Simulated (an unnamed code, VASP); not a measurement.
# HfTe2: VASP beside the unnamed code

Wanted: the spread between two codes on one cell, functional and k mesh. The cell is taken from a series of runs on this material, whose earlier steps may have relaxed, scaled, displaced or heated it; both programs get it as it stands.

Main program and level: unnamed code; plane waves, with VASP 6.6.1 beside it; LDA.

### Step 1. Set-up

The cell holds 3 atoms: 1 Hf and 2 Te. Its edges and angles: a = 3.802 Å, b = 3.859 Å, c = 31.000 Å, α = 90.0°, β = 90.0°, γ = 119.5°. Vacuum lies along c.

### Step 2. VASP: zone-centre phonons, LDA

Second derivatives magnify differences that forces hide, and they need a tight electronic threshold.

Lines of VASP's logs that name or quote its potential files are left out.

File INCAR:

```
SYSTEM = HfTe2
PREC = Accurate
ENCUT = 500
EDIFF = 1E-08
NELM = 120
ISMEAR = 0
SIGMA = 0.02
LREAL = .FALSE.
ALGO = Normal
GGA = PW92
NBANDS = 17
LASPH = .TRUE.
LORBIT = 11
LWAVE = .FALSE.
LCHARG = .FALSE.
ISIF = 2
IBRION = 8
GGA_COMPAT = .FALSE.
EFERMI = MIDGAP
NELMDL = -8
KPAR = 2
```

File POSCAR:

```
HfTe2
1.0
    3.8019208911      0.0000000000      0.0000000000
   -1.9009604455      3.3584112764      0.0000000000
    0.0000000000      0.0000000000     31.0000000000
Hf Te
1 2
Direct
    0.3348637191      0.6697274382      0.3225806452
    0.6659014738      0.3318029475      0.3812725239
    0.6659014738      0.3318029475      0.2638887665
```

File KPOINTS:

```
Automatic mesh
0
Gamma
12 12 1
0 0 0
```

Potentials, in the order of the species: Hf_pv and Te (LDA family, release 64).

Run with:

```console
$ mpirun -np 2 vasp_std
```

Numbers of over 12 decimals in the logs are rounded to 6 here.

Log:

```text
[banner, memory and clock lines left out]
running    2 mpi-ranks, on    1 nodes
 distrk:  each k-point on    1 cores,    2 groups
 distr:  one band on    1 cores,    1 groups

 POSCAR found type information on POSCAR HfTe
 POSCAR found :  2 types and       3 ions
|                                                                             |
|               ----> ADVICE to this user running VASP <----                  |
|                                                                             |
|     You enforced a specific xc type in the INCAR file but a different       |
|     [... a line on the potential file left out ...]
|     I HOPE YOU KNOW WHAT YOU ARE DOING!                                     |
|                                                                             |

 LDA part: xc-table for (Slater(with rela. corr.)+PW92), standard interpolation
 POSCAR, INCAR and KPOINTS ok, starting setup
 FFT: planning ... GRIDC
 FFT: planning ... GRID_SOFT
 FFT: planning ... GRID
 WAVECAR not read
 entering main loop
       N       E                     dE             d eps       ncg     rms          rms(c)
DAV:   1     0.940678392569E+02    0.94068E+02   -0.85322E+03  1822   0.863E+02
DAV:   2    -0.110686629727E+02   -0.10514E+03   -0.10308E+03  1987   0.149E+02
DAV:   3    -0.208353516815E+02   -0.97667E+01   -0.97299E+01  2189   0.450E+01
DAV:   4    -0.210912454221E+02   -0.25589E+00   -0.25564E+00  2310   0.798E+00
DAV:   5    -0.210944450597E+02   -0.31996E-02   -0.31987E-02  2313   0.947E-01
DAV:   6    -0.210945282695E+02   -0.83210E-04   -0.83207E-04  2354   0.107E-01
DAV:   7    -0.210945298235E+02   -0.15540E-05   -0.15539E-05  2328   0.160E-02
DAV:   8    -0.210945298649E+02   -0.41371E-07   -0.41350E-07  2402   0.200E-03    0.429E+01
DAV:   9    -0.202299601841E+02    0.86457E+00   -0.31005E+00  1604   0.734E+00    0.308E+01
DAV:  10    -0.202130401303E+02    0.16920E-01   -0.18097E+00  1823   0.643E+00    0.117E+01
DAV:  11    -0.201034890470E+02    0.10955E+00   -0.47469E-01  1786   0.301E+00    0.815E-01
DAV:  12    -0.201027301350E+02    0.75891E-03   -0.35770E-02  1903   0.895E-01    0.107E+00
DAV:  13    -0.201026656547E+02    0.64480E-04   -0.59513E-03  1720   0.382E-01    0.336E-01
DAV:  14    -0.201026738474E+02   -0.81927E-05   -0.98540E-04  1714   0.160E-01    0.308E-01
[...]
DAV:  26    -0.201034964284E+02   -0.15515E-05   -0.51651E-08  1606   0.851E-04    0.493E-04
DAV:  27    -0.201034975261E+02   -0.10977E-05   -0.12226E-08  1455   0.378E-04    0.409E-04
DAV:  28    -0.201034985441E+02   -0.10180E-05   -0.15444E-08  1372   0.294E-04    0.183E-04
DAV:  29    -0.201034987448E+02   -0.20070E-06   -0.32779E-10  1525   0.128E-04    0.306E-04
DAV:  30    -0.201034989425E+02   -0.19775E-06   -0.10335E-09  1430   0.104E-04    0.210E-04
DAV:  31    -0.201034989975E+02   -0.54966E-07    0.23245E-10  1451   0.628E-05    0.427E-05
DAV:  32    -0.201034990098E+02   -0.12288E-07    0.65405E-10  1138   0.292E-05    0.241E-05
DAV:  33    -0.201034990146E+02   -0.48490E-08    0.69207E-10  1016   0.159E-05
   1 F= -.20103499E+02 E0= -.20103499E+02  d E =-.223364E-06
 Linear response reoptimize wavefunctions to high precision
DAV:   1    -0.201034990156E+02   -0.95906E-09    0.70856E-10  1081   0.758E-06
DAV:   2    -0.201034990156E+02   -0.25466E-10    0.70744E-10   778   0.323E-06
 Linear response DOF=           6
 Linear response progress:
  Degree of freedom:   1/  6
       N       E                     dE             d eps       ncg     rms          rms(c)
RMM:   1    -0.211039567701E+00   -0.21104E+00    0.48083E+00  2719   0.129E+01
RMM:   2    -0.219879116898E+00   -0.88395E-02   -0.39067E-02  3831   0.121E+00    0.610E-01
RMM:   3    -0.219647271987E+00    0.23184E-03   -0.22886E-03  5293   0.219E-01    0.285E-01
RMM:   4    -0.219382483263E+00    0.26479E-03   -0.22294E-04  5430   0.653E-02    0.176E-01
RMM:   5    -0.219175955391E+00    0.20653E-03   -0.39624E-05  5461   0.319E-02    0.226E-02
RMM:   6    -0.219153789397E+00    0.22166E-04   -0.79788E-06  5720   0.983E-03    0.654E-03
RMM:   7    -0.219152284797E+00    0.15046E-05   -0.39350E-06  5721   0.315E-03    0.370E-03
RMM:   8    -0.219151144278E+00    0.11405E-05    0.61828E-07  5833   0.118E-03    0.158E-03
RMM:   9    -0.219150591232E+00    0.55305E-06   -0.80429E-07  5950   0.527E-04    0.302E-04
RMM:  10    -0.219150273803E+00    0.31743E-06    0.38084E-07  6109   0.239E-04    0.533E-05
RMM:  11    -0.219150283157E+00   -0.93540E-08   -0.54794E-07  5848   0.131E-04    0.455E-05
RMM:  12    -0.219150173612E+00    0.10955E-06   -0.16255E-08  6016   0.727E-05    0.212E-05
RMM:  13    -0.219150161544E+00    0.12067E-07   -0.12920E-07  6259   0.429E-05    0.204E-05
RMM:  14    -0.219150132654E+00    0.28891E-07   -0.61268E-08  5536   0.272E-05    0.120E-05
RMM:  15    -0.219150106188E+00    0.26465E-07   -0.14173E-08  5870   0.191E-05    0.419E-06
RMM:  16    -0.219150113245E+00   -0.70570E-08   -0.36233E-08  4570   0.118E-05    0.260E-06
 first order change of Fermi-energy   0.21380E-03
 force on displaced ion       1 direction 1 :  -5.808   0.001   0.000
 Linear response progress:
  Degree of freedom:   2/  6
       N       E                     dE             d eps       ncg     rms          rms(c)
RMM:   1    -0.211870835717E+00   -0.21187E+00    0.47916E+00  1580   0.128E+01
[...]
RMM:   4    -0.263401931505E+00    0.35234E-03   -0.39732E-04  3152   0.881E-02    0.169E-01
RMM:   5    -0.263186024504E+00    0.21591E-03   -0.10661E-04  3210   0.452E-02    0.909E-02
RMM:   6    -0.263075896978E+00    0.11013E-03   -0.42667E-05  2890   0.295E-02    0.747E-03
RMM:   7    -0.263084586972E+00   -0.86900E-05    0.14846E-06  3274   0.988E-03    0.999E-03
RMM:   8    -0.263087700202E+00   -0.31132E-05    0.10421E-05  3378   0.436E-03    0.880E-03
RMM:   9    -0.263094737540E+00   -0.70373E-05    0.16079E-05  3043   0.366E-03    0.119E-03
RMM:  10    -0.263093377339E+00    0.13602E-05    0.12525E-05  3220   0.188E-03    0.118E-03
RMM:  11    -0.263092832916E+00    0.54442E-06    0.10761E-05  3196   0.112E-03    0.372E-04
RMM:  12    -0.263092097698E+00    0.73522E-06    0.71404E-06  2833   0.843E-04    0.106E-03
RMM:  13    -0.263092325197E+00   -0.22750E-06    0.41088E-06  3313   0.435E-04    0.820E-04
RMM:  14    -0.263092162977E+00    0.16222E-06    0.20323E-06  2975   0.293E-04    0.494E-04
RMM:  15    -0.263092063817E+00    0.99160E-07    0.10194E-06  3028   0.230E-04    0.243E-04
RMM:  16    -0.263092023107E+00    0.40709E-07    0.89517E-07  3330   0.112E-04    0.612E-05
RMM:  17    -0.263091930382E+00    0.92726E-07    0.49917E-07  3069   0.900E-05    0.412E-05
RMM:  18    -0.263091919879E+00    0.10503E-07    0.18310E-07  3316   0.524E-05    0.189E-05
RMM:  19    -0.263091903305E+00    0.16574E-07    0.13984E-07  3007   0.402E-05    0.486E-06
RMM:  20    -0.263091893467E+00    0.98381E-08    0.17304E-07  2905   0.289E-05    0.105E-05
RMM:  21    -0.263091906294E+00   -0.12827E-07    0.10115E-07  2939   0.176E-05    0.160E-05
RMM:  22    -0.263091906153E+00    0.14046E-09    0.85001E-08  2826   0.123E-05    0.107E-05
 first order change of Fermi-energy   0.17089E-03
 force on displaced ion       1 direction 3 :  -0.000  -0.002 -12.307
 Linear response progress:
  Degree of freedom:   4/  6
       N       E                     dE             d eps       ncg     rms          rms(c)
RMM:   1    -0.431328610166E-01   -0.43133E-01    0.40969E-02  6150   0.102E+00
RMM:   2    -0.440390994325E-01   -0.90624E-03   -0.20250E-03  4599   0.237E-01    0.268E-01
RMM:   3    -0.441293957928E-01   -0.90296E-04   -0.27200E-04  4366   0.866E-02    0.165E-01
RMM:   4    -0.443464434414E-01   -0.21705E-03   -0.10590E-04  4240   0.526E-02    0.829E-03
RMM:   5    -0.443318158186E-01    0.14628E-04   -0.55030E-06  4636   0.136E-02    0.514E-03
RMM:   6    -0.443206465654E-01    0.11169E-04   -0.65875E-07  4569   0.489E-03    0.286E-03
RMM:   7    -0.443183563265E-01    0.22902E-05   -0.25394E-08  4836   0.142E-03    0.147E-03
RMM:   8    -0.443182132613E-01    0.14307E-06   -0.65258E-10  4965   0.428E-04    0.464E-04
RMM:   9    -0.443184423972E-01   -0.22914E-06   -0.12619E-08  4872   0.142E-04    0.138E-04
RMM:  10    -0.443185001997E-01   -0.57803E-07   -0.55315E-10  4963   0.460E-05    0.285E-05
RMM:  11    -0.443184849505E-01    0.15249E-07    0.36349E-10  4894   0.131E-05    0.198E-05
RMM:  12    -0.443184532129E-01    0.31738E-07   -0.18628E-09  4340   0.868E-06    0.305E-06
RMM:  13    -0.443184544330E-01   -0.12201E-08    0.90658E-10  4757   0.324E-06    0.234E-06
 first order change of Fermi-energy   0.24436E-04
 force on displaced ion       2 direction 1 :  -2.130   0.021  -0.003
 Linear response progress:
  Degree of freedom:   5/  6
       N       E                     dE             d eps       ncg     rms          rms(c)
RMM:   1    -0.436215300107E-01   -0.43622E-01    0.42237E-02  3561   0.102E+00
RMM:   2    -0.444219971031E-01   -0.80047E-03   -0.21498E-03  2672   0.243E-01    0.269E-01
RMM:   3    -0.445068812603E-01   -0.84884E-04   -0.27341E-04  2520   0.888E-02    0.166E-01
RMM:   4    -0.447154824810E-01   -0.20860E-03   -0.10323E-04  2452   0.530E-02    0.871E-03
RMM:   5    -0.447018227969E-01    0.13660E-04   -0.51196E-06  2687   0.134E-02    0.521E-03
RMM:   6    -0.446903452340E-01    0.11478E-04   -0.66995E-07  2625   0.480E-03    0.297E-03
RMM:   7    -0.446874764194E-01    0.28688E-05   -0.43858E-08  2850   0.143E-03    0.153E-03
RMM:   8    -0.446874254234E-01    0.50996E-07   -0.25217E-08  2872   0.427E-04    0.500E-04
RMM:   9    -0.446876118551E-01   -0.18643E-06   -0.83454E-09  2784   0.144E-04    0.136E-04
RMM:  10    -0.446877086160E-01   -0.96761E-07   -0.96609E-10  2808   0.584E-05    0.317E-05
RMM:  11    -0.446876784339E-01    0.30182E-07    0.24376E-09  2724   0.203E-05    0.424E-05
RMM:  12    -0.446876527100E-01    0.25724E-07   -0.42367E-10  2563   0.117E-05    0.750E-06
RMM:  13    -0.446876601997E-01   -0.74897E-08   -0.21108E-09  2570   0.857E-06    0.972E-06
 first order change of Fermi-energy  -0.34268E+00
 force on displaced ion       2 direction 2 :  -0.000  -2.491   0.080
 Linear response progress:
  Degree of freedom:   6/  6
       N       E                     dE             d eps       ncg     rms          rms(c)
RMM:   1    -0.809477467390E-01   -0.80948E-01    0.62530E-02  3509   0.108E+00
RMM:   2    -0.808288010982E-01    0.11895E-03   -0.25278E-03  2779   0.259E-01    0.438E-01
RMM:   3    -0.806150111649E-01    0.21379E-03   -0.51850E-04  2487   0.107E-01    0.244E-01
RMM:   4    -0.805677146264E-01    0.47297E-04   -0.14163E-04  2427   0.534E-02    0.770E-02
RMM:   5    -0.805566562546E-01    0.11058E-04   -0.28230E-05  2518   0.245E-02    0.143E-02
RMM:   6    -0.805488721656E-01    0.77841E-05   -0.17439E-06  2619   0.749E-03    0.845E-03
RMM:   7    -0.805448027656E-01    0.40694E-05   -0.67611E-07  2639   0.384E-03    0.279E-03
RMM:   8    -0.805461694079E-01   -0.13666E-05   -0.64274E-08  2609   0.129E-03    0.214E-03
RMM:   9    -0.805478387627E-01   -0.16694E-05   -0.51901E-08  2701   0.827E-04    0.751E-04
RMM:  10    -0.805485651429E-01   -0.72638E-06   -0.26315E-08  2552   0.426E-04    0.225E-04
RMM:  11    -0.805491204050E-01   -0.55526E-06   -0.11639E-08  2666   0.257E-04    0.116E-04
RMM:  12    -0.805503753243E-01   -0.12549E-05   -0.72953E-08  2764   0.511E-04    0.314E-04
RMM:  13    -0.805503876860E-01   -0.12362E-07   -0.55369E-09  2839   0.101E-04    0.149E-04
RMM:  14    -0.805505938140E-01   -0.20613E-06   -0.59071E-09  2753   0.124E-04    0.106E-04
RMM:  15    -0.805507114189E-01   -0.11760E-06   -0.42173E-09  2831   0.126E-04    0.739E-05
RMM:  16    -0.805507150152E-01   -0.35963E-08    0.16007E-08  2799   0.464E-05    0.234E-05
 first order change of Fermi-energy   0.97657E+00
 force on displaced ion       2 direction 3 :   0.000   0.119  -9.094
 Linear response finished
```

Parts of OUTCAR (step 2):

```text
ion  position               nearest neighbor table
   1  0.335  0.670  0.323-   3 2.87   2 2.87   3 2.87   2 2.87   3 2.87   2 2.87
   2  0.666  0.332  0.381-   1 2.87   1 2.87   1 2.87   3 3.64
   3  0.666  0.332  0.264-   1 2.87   1 2.87   1 2.87   2 3.64

  LATTYP: Found a base centered orthorhombic cell.
 ALAT       =     3.8019208911
 B/A-ratio  =     1.7666918237
 C/A-ratio  =     8.1537730237

 Subroutine GETGRP returns: Found  4 space group operations
 (whereof  2 operations were pure point group operations)

The static configuration has the point symmetry C_1h.
 The point group associated with its full space group is C_2v.

 Found     43 irreducible k-points:

   k-points           NKPTS =     43   k-points in BZ     NKDIM =     43   number of bands    NBANDS=     17

   dimension x,y,z NGX =    28 NGY =   28 NGZ =  240
   dimension x,y,z NGXF=    56 NGYF=   56 NGZF=  480

   ENCUT  =  500.0 eV  36.75 Ry    6.06 a.u.   6.93  7.04 56.52*2*pi/ulx,y,z

   NELECT =      22.0000    total number of electrons

 k-points in reciprocal lattice and weights: Automatic mesh
   0.00000000  0.00000000  0.00000000       0.007
   0.08333333 -0.00000000  0.00000000       0.028
   0.16666667 -0.00000000  0.00000000       0.028
   0.25000000  0.00000000  0.00000000       0.028
   0.33333333  0.00000000  0.00000000       0.028
   0.41666667  0.00000000  0.00000000       0.028
   0.50000000  0.00000000  0.00000000       0.014
   0.00000000  0.08333333  0.00000000       0.014
   0.08333333  0.08333333  0.00000000       0.028
[...]
0.16666667  0.41666667  0.00000000       0.014
   0.00000000  0.50000000  0.00000000       0.007

 average (electrostatic) potential at core
       1 -46.1099       2 -97.4136       3 -97.4136

  Total       -0.3486243     -1.0246182      0.0460011     -0.0000000      0.0000000      0.0000000
  in kB       -1.4111384     -4.1473816      0.1862001     -0.0000000      0.0000000      0.0000000
  external PRESSURE =      -1.7907733 kB  Pullay stress =       0.0000000 kB

  energy-cutoff  :      500.00
  volume of cell :      395.82
      direct lattice vectors                 reciprocal lattice vectors
     3.801920891  0.000000000  0.000000000     0.263024936  0.148879919  0.000000000
    -1.900960445  3.358411276  0.000000000     0.000000000  0.297759839  0.000000000
     0.000000000  0.000000000 31.000000000     0.000000000  0.000000000  0.032258065

 POSITION                                       TOTAL-FORCE (eV/Angst)
 -----------------------------------------------------------------------------------
      0.00000      2.24922     10.00000         0.000000      0.001104      0.000000
      1.90096      1.11433     11.81945        -0.000000     -0.000552      0.014373
      1.90096      1.11433      8.18055        -0.000000     -0.000552     -0.014373
 -----------------------------------------------------------------------------------
    total drift:                               -0.000000     -0.000394     -0.000014

 Eigenvectors and eigenvalues of the dynamical matrix
 ----------------------------------------------------

   1 f  =    5.351462 THz    33.624230 2PiTHz  178.505573 cm-1    22.131860 meV
             X         Y         Z           dx          dy          dz
      0.000000  2.249220 10.000000     0.000000    0.000000   -0.767093
      1.900960  1.114331 11.819448    -0.000000   -0.008784    0.453549
      1.900960  1.114331  8.180552     0.000000    0.008784    0.453549

   2 f  =    4.802781 THz    30.176762 2PiTHz  160.203523 cm-1    19.862696 meV
             X         Y         Z           dx          dy          dz
      0.000000  2.249220 10.000000     0.000000    0.029165    0.000000
      1.900960  1.114331 11.819448    -0.000000   -0.017067    0.706600
      1.900960  1.114331  8.180552    -0.000000   -0.017067   -0.706600

   3 f  =    3.946568 THz    24.797019 2PiTHz  131.643345 cm-1    16.321687 meV
             X         Y         Z           dx          dy          dz
      0.000000  2.249220 10.000000     0.000000    0.766490   -0.000000
      1.900960  1.114331 11.819448    -0.000000   -0.453354   -0.026769
      1.900960  1.114331  8.180552    -0.000000   -0.453354    0.026769

   4 f  =    3.676409 THz    23.099562 2PiTHz  122.631819 cm-1    15.204401 meV
             X         Y         Z           dx          dy          dz
      0.000000  2.249220 10.000000     0.767063   -0.000000    0.000000
      1.900960  1.114331 11.819448    -0.453660    0.000000    0.000000
      1.900960  1.114331  8.180552    -0.453660    0.000000   -0.000000

   5 f  =    1.767237 THz    11.103881 2PiTHz   58.948697 cm-1     7.308704 meV
             X         Y         Z           dx          dy          dz
      0.000000  2.249220 10.000000    -0.000000    0.000000   -0.009635
      1.900960  1.114331 11.819448     0.000000    0.707052    0.005545
      1.900960  1.114331  8.180552    -0.000000   -0.707052    0.005545

   6 f  =    1.610832 THz    10.121157 2PiTHz   53.731578 cm-1     6.661864 meV
             X         Y         Z           dx          dy          dz
      0.000000  2.249220 10.000000     0.000000    0.000000   -0.000000
      1.900960  1.114331 11.819448    -0.707107    0.000000    0.000000
      1.900960  1.114331  8.180552     0.707107   -0.000000    0.000000

   7 f/i=    0.000200 THz     0.001256 2PiTHz    0.006669 cm-1     0.000827 meV
             X         Y         Z           dx          dy          dz
      0.000000  2.249220 10.000000     0.641572    0.000000    0.000000
      1.900960  1.114331 11.819448     0.542395    0.000000    0.000000
      1.900960  1.114331  8.180552     0.542395    0.000000    0.000000

   8 f/i=    0.000543 THz     0.003409 2PiTHz    0.018096 cm-1     0.002244 meV
             X         Y         Z           dx          dy          dz
      0.000000  2.249220 10.000000    -0.000000    0.000000    0.641463
      1.900960  1.114331 11.819448    -0.000000    0.000116    0.542460
      1.900960  1.114331  8.180552    -0.000000   -0.000116    0.542460

   9 f/i=    0.000999 THz     0.006279 2PiTHz    0.033334 cm-1     0.004133 meV
             X         Y         Z           dx          dy          dz
      0.000000  2.249220 10.000000    -0.000000    0.641593   -0.000000
      1.900960  1.114331 11.819448    -0.000000    0.542383   -0.000140
      1.900960  1.114331  8.180552    -0.000000    0.542383    0.000140

 ELASTIC MODULI CONTR FROM IONIC RELAXATION (kBar)
 Direction    XX          YY          ZZ          XY          YZ          ZX
 --------------------------------------------------------------------------------
 XX         -45.7297    -14.7613    -95.6830     -0.0000      0.0000      0.0000
 YY         -14.7613    -40.5643    -96.9647     -0.0000     -0.0000      0.0000
 ZZ         -95.6830    -96.9647   -322.1718     -0.0000     -0.0000      0.0000
 XY          -0.0000     -0.0000     -0.0000    -24.2413      0.0000      0.0000
 YZ           0.0000     -0.0000     -0.0000      0.0000    -39.8730     -0.0000
 ZX           0.0000      0.0000      0.0000     -0.0000     -0.0000    -30.2473
 --------------------------------------------------------------------------------
```

(Part 1 of 2 ends here.)

[Lines on the potential files, build, host, timing and source positions are cut from VASP's logs without a mark.]

[Logs are printed without paths, hosts, clocks, repeated set-up lines and the standing remarks that a program may print on its own settings, such as how far it seeks lower states.]

[Hosts, paths, dates, database ids (printed as entryN), source tags and the programs' standing remarks are cut or masked in the printed files.]

[VASP runs that did not converge can be left out without a line of their own.]
